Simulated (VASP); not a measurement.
# LiCdBO3 (P1) in VASP: single point with r2SCAN

Aim: the single point of LiCdBO3 with r2SCAN.

Everything below comes from runs of VASP 6.6.1. Logs are shortened: lines on timing, memory, paths and dates and some standing lists are left out, and cuts for length are marked.

### Step 1. Starting point

The typed cell holds 12 atoms: a = 4.993 Å, b = 6.183 Å, c = 5.160 Å, α = 91.64°, β = 121.79°, γ = 66.76°.

The cell was built by a generator and needn't be a form met in nature.

### Step 2. Single point, r2SCAN

Contents of POSCAR:

```
LiCdBO3
1.0
    1.9876687100      3.7405767300      2.6434170100
    6.1818259500     -0.0751510300      0.0661930900
   -0.0918278200      0.0656275200     -5.1583632300
B O Li Cd
2 6 2 2
Direct
    0.1957230000      0.7468710000      0.9309360000
    0.8024180000      0.2648660000      0.0672040000
    0.3765420000      0.8183140000      0.8608100000
    0.6209490000      0.1881200000      0.1556130000
    0.2675510000      0.7123640000      0.2167660000
    0.7297740000      0.3029870000      0.7749460000
    0.0278240000      0.3247760000      0.2784290000
    0.9634740000      0.6858710000      0.7174630000
    0.4442480000      0.3234850000      0.3599310000
    0.5614180000      0.6770320000      0.6073680000
    0.1520950000      0.2543720000      0.7473710000
    0.8459190000      0.7686510000      0.2630230000
```

Contents of INCAR.step1:

```
SYSTEM = LiCdBO3
PREC     = Accurate       ! precision mode
ENCUT    = 520            ! plane-wave cutoff, eV
ISMEAR   = -5             ! smearing method
SIGMA    = 0.0384         ! smearing width, eV
LREAL    = .FALSE.        ! projectors in reciprocal space
LASPH    = .TRUE.         ! aspherical terms in the spheres
NELM     = 100            ! most SCF steps
GGA      = PE             ! functional
ALGO     = Normal         ! electronic algorithm
EDIFF    = 1E-4           ! SCF threshold, eV
LWAVE    = .TRUE.         ! write WAVECAR
LCHARG   = .FALSE.        ! write CHGCAR
```

Contents of INCAR.step2:

```
SYSTEM = LiCdBO3
PREC     = Accurate       ! precision mode
ENCUT    = 520            ! plane-wave cutoff, eV
EDIFF    = 1E-6           ! SCF threshold, eV
ISMEAR   = -1             ! smearing method
SIGMA    = 0.0384         ! smearing width, eV
LREAL    = .FALSE.        ! projectors in reciprocal space
LASPH    = .TRUE.         ! aspherical terms in the spheres
NELM     = 100            ! most SCF steps
ALGO     = Normal         ! electronic algorithm
ISIF     = 2              ! what is computed and relaxed
LWAVE    = .FALSE.        ! write WAVECAR
LCHARG   = .FALSE.        ! write CHGCAR
METAGGA  = R2SCAN         ! meta-GGA
LMIXTAU  = .TRUE.       
LORBIT   = 10             ! projections on sites
ISTART   = 1
```

Contents of KPOINTS:

```
Automatic mesh
0
Gamma
  5 3 4
  0.5 0.5 0.5
```

Potentials or basis: VASP PAW PBE potentials, release 64 (B, O, Li_sv, Cd).

Run with:

```bash
$ cat potpaw_PBE.64/B/POTCAR potpaw_PBE.64/O/POTCAR potpaw_PBE.64/Li_sv/POTCAR potpaw_PBE.64/Cd/POTCAR > POTCAR
$ cp INCAR.step1 INCAR
$ mpirun -np 1 vasp_std > vasp.out
$ cp INCAR.step2 INCAR
$ mpirun -np 1 vasp_std > vasp.out
```

OUTCAR:

```text
SYSTEM = LiCdBO3
   PREC = Accurate
   ENCUT = 520
   EDIFF = 1E-6
   ISMEAR = -1
   LREAL = .FALSE.
   LASPH = .TRUE.
   NELM = 100
   ISIF = 2
   METAGGA = R2SCAN
   LORBIT = 10
   ISTART = 1

 ion  position               nearest neighbor table
   1  0.196  0.747  0.931-   8 1.29   5 1.32   3 1.35  12 2.82  12 2.91
   2  0.802  0.265  0.067-   7 1.27   6 1.36   4 1.43  11 2.79  11 2.95  11 2.97
   3  0.377  0.818  0.861-   1 1.35  10 1.97  12 2.06  11 2.43
   4  0.621  0.188  0.156-   2 1.43   9 1.71  11 2.04  12 2.33
   5  0.268  0.712  0.217-   1 1.32  10 1.71  12 2.13   9 2.20
   6  0.730  0.303  0.775-   2 1.36   9 1.81  11 2.09  10 2.15
   7  0.028  0.325  0.278-   2 1.27   9 1.89  11 2.17  12 2.52
   8  0.963  0.686  0.717-   1 1.29  10 1.80  12 2.12  11 2.43
   9  0.444  0.323  0.360-   4 1.71   6 1.81   7 1.89   5 2.20  11 2.80  11 2.84  12 2.96  11 3.15

  10  0.561  0.677  0.607-   5 1.71   8 1.80   3 1.97   6 2.15  11 2.80  12 2.83  12 2.97  12 3.04

  11  0.152  0.254  0.747-   4 2.04   6 2.09   7 2.17   3 2.43   8 2.43   2 2.79  10 2.80   9 2.80
                             9 2.84   2 2.95   2 2.97   9 3.15  12 3.26  12 3.36
  12  0.846  0.769  0.263-   3 2.06   8 2.12   5 2.13   4 2.33   7 2.52   1 2.82  10 2.83   1 2.91
                             9 2.96  10 2.97  10 3.04  11 3.26  11 3.36

  LATTYP: Found a triclinic cell.
 ALAT       =     4.9930346146
 B/A-ratio  =     0.9894341857
 C/A-ratio  =     1.2474153352
 COS(alpha) =     0.0029380871
 COS(beta)  =     0.4099580911
 COS(gamma) =     0.4604393753

  Lattice vectors:

 A1 = (   1.9876687100,   3.7405767300,   2.6434170100)
 A2 = (   1.8958408900,   3.8062042500,  -2.5149462200)
 A3 = (  -4.1941572400,   3.8157277600,   2.5772239200)

Analysis of symmetry for initial positions (statically):
=====================================================================
 Subroutine PRICEL returns:
 Original cell was already a primitive cell.

 Routine SETGRP: Setting up the symmetry group for a
 triclinic supercell.

 Subroutine GETGRP returns: Found  1 space group operations
 (whereof  1 operations were pure point group operations)
 out of a pool of  2 trial point group operations.

The static configuration has the point symmetry C_1 .

Analysis of symmetry for dynamics (positions and initial velocities):
=====================================================================
[... 155 lines left out ...]
   METAGGA = R2SCAN    functional components
   LHFCALC =     F    Hartree Fock is set to
   AEXX    =    0.0000 exact exchange contribution
   IVDW    =     0    specifies the selected vdW correction
   LEPSILON=     F    determine dielectric tensor
   LRPA    =     F    only Hartree local field effects (RPA)
 non-spin polarized calculation
  energy-cutoff  :      520.00
  volume of cell :      121.07
 maximum number of plane-waves:      3272
 NGX is ok and might be reduce to    40
   NGX = 19   NGY = 23   NGZ = 19

 number of electron      72.0000005 magnetization

 Free energy of the ion-electron system (eV)
  ---------------------------------------------------
  ext. energy  EPLUGINS =         0.00000000
  ---------------------------------------------------
  free energy    TOTEN  =      -119.65774124 eV

  energy without entropy =     -119.65774124  energy(sigma->0) =     -119.65774124

 E-fermi :   2.0999     XC(G=0): -11.1813

 val. band max:        1.1326078135   @ k =   0.1000   0.5000   0.3750
 cond. band min:       5.0959294197   @ k =  -0.1000  -0.1667   0.1250
 fundamental gap:      3.9633216062
 Fermi energy:         2.0998931841

 k-point     1 :       0.1000    0.1667    0.1250
  band No.  band energies     occupation
      1     -42.6521      2.00000
      2     -42.6139      2.00000
      3     -19.3223      2.00000
      4     -19.0043      2.00000
      5     -17.5472      2.00000
      6     -17.5040      2.00000
[... 1093 lines left out ...]
     42      10.2306      0.00000
     43      11.0514      0.00000

 [... further k-points ...]

------------------------ aborting loop because EDIFF is reached ----------------------------------------

  FORCE on cell =-STRESS in cart. coord.  units (eV):
  Direction    XX          YY          ZZ          XY          YZ          ZX
  --------------------------------------------------------------------------------------
  -------------------------------------------------------------------------------------
  Total        9.6296229     22.3068425     15.7650002     10.2794863     -6.6190518     -4.3035924
  in kB      127.4299983    295.1892219    208.6202084    136.0297206    -87.5907353    -56.9499738
  external PRESSURE =     210.4131428 kB  Pullay stress =       0.0000000 kB

 VOLUME and BASIS-vectors are now :
 -----------------------------------------------------------------------------
  energy-cutoff  :      520.00
  volume of cell :      121.07
      direct lattice vectors                 reciprocal lattice vectors
     1.987668710  3.740576730  2.643417010     0.003165953  0.263328409  0.003293849
     6.181825950 -0.075151030  0.066193090     0.160801291 -0.082680347 -0.003914447
    -0.091827820  0.065627520 -5.158363230     0.003685834  0.133882376 -0.192222232

 POSITION                                       TOTAL-FORCE (eV/Angst)
 -----------------------------------------------------------------------------------
      4.92057      0.73708     -4.23529         0.682157      1.034197     -0.133618
      3.22613      2.98601      1.79200        -2.006246     -2.541418      0.363754
      5.72807      1.40348     -3.39085         1.092310     -0.170935      1.788828
      2.38288      2.31878      0.85117         0.144732      1.646090      1.398284
      4.91561      0.96149     -0.36376         0.184535      0.890415     -1.622576
      3.25240      2.75786     -2.04830        -0.981173     -1.638688      0.070670
      2.03745      0.09794     -1.34119         3.236070      4.035680     -2.050968
      6.08912      3.59949     -1.10867        -2.509689     -2.935458      1.431092
      2.84969      1.66105     -0.66091         0.302063     -0.730983     -0.998989
      5.24543      2.08901     -1.60415         0.113147      0.258541     -1.298124
      1.80617      0.59885     -3.43632        -0.632828     -0.545406      1.361623
      6.40892      3.12372      0.93023         0.374923      0.697965     -0.309976
 -----------------------------------------------------------------------------------
    total drift:                               -0.002295     -0.061159      0.001852

  FREE ENERGIE OF THE ION-ELECTRON SYSTEM (eV)
  ---------------------------------------------------
  free  energy   TOTEN  =      -119.6577412363 eV

  energy  without entropy=     -119.6577412363  energy(sigma->0) =     -119.65774124

 total charge

# of ion       s       p       d       tot
------------------------------------------
    1        0.805   1.624   0.000   2.430
    2        0.777   1.542   0.000   2.319
    3        1.564   3.653   0.000   5.217
    4        1.565   3.627   0.000   5.192
    5        1.565   3.690   0.000   5.255
    6        1.559   3.657   0.000   5.216
    7        1.573   3.703   0.000   5.275
    8        1.570   3.699   0.000   5.270
    9        2.037   0.037   0.000   2.074
   10        2.036   0.037   0.000   2.073
   11        0.340   0.324   9.685  10.349
   12        0.337   0.322   9.684  10.343
--------------------------------------------------
tot         15.729  25.915  19.370  61.013
```

Wall time 8.4 min (1 thread of AMD EPYC 9R45 (Zen 5), shared host); peak memory 0.34 GiB.

Results:

| Item | Value |
| --- | --- |
| Free energy | -119.6577 eV |
| Largest force | 5.565 eV/Å |
| Band gap on the k mesh | 3.96 eV, indirect (least direct gap 4.13 eV) |
| Valence electrons inside the program's atomic spheres | B 2.43, 2.32; O 5.22, 5.19, 5.25, 5.28, 5.27; Li 2.07; Cd 10.35, 10.34 |

Forces on the atoms (eV/Å):
```
B    0.682  1.034 -0.134
B   -2.006 -2.541  0.364
O    1.092 -0.171  1.789
O    0.145  1.646  1.398
O    0.185  0.890 -1.623
O   -0.981 -1.639  0.071
O    3.236  4.036 -2.051
O   -2.510 -2.935  1.431
Li   0.302 -0.731 -0.999
Li   0.113  0.259 -1.298
Cd  -0.633 -0.545  1.362
Cd   0.375  0.698 -0.310
```

Caveat: the cutoff is under 1.25 times the usual one of these potentials, so pressure, stress and relaxed cells hold a basis-set (Pulay) error; the PAW data sets were made with another functional, which shifts forces and pressure a little. A k mesh can miss the band edges.
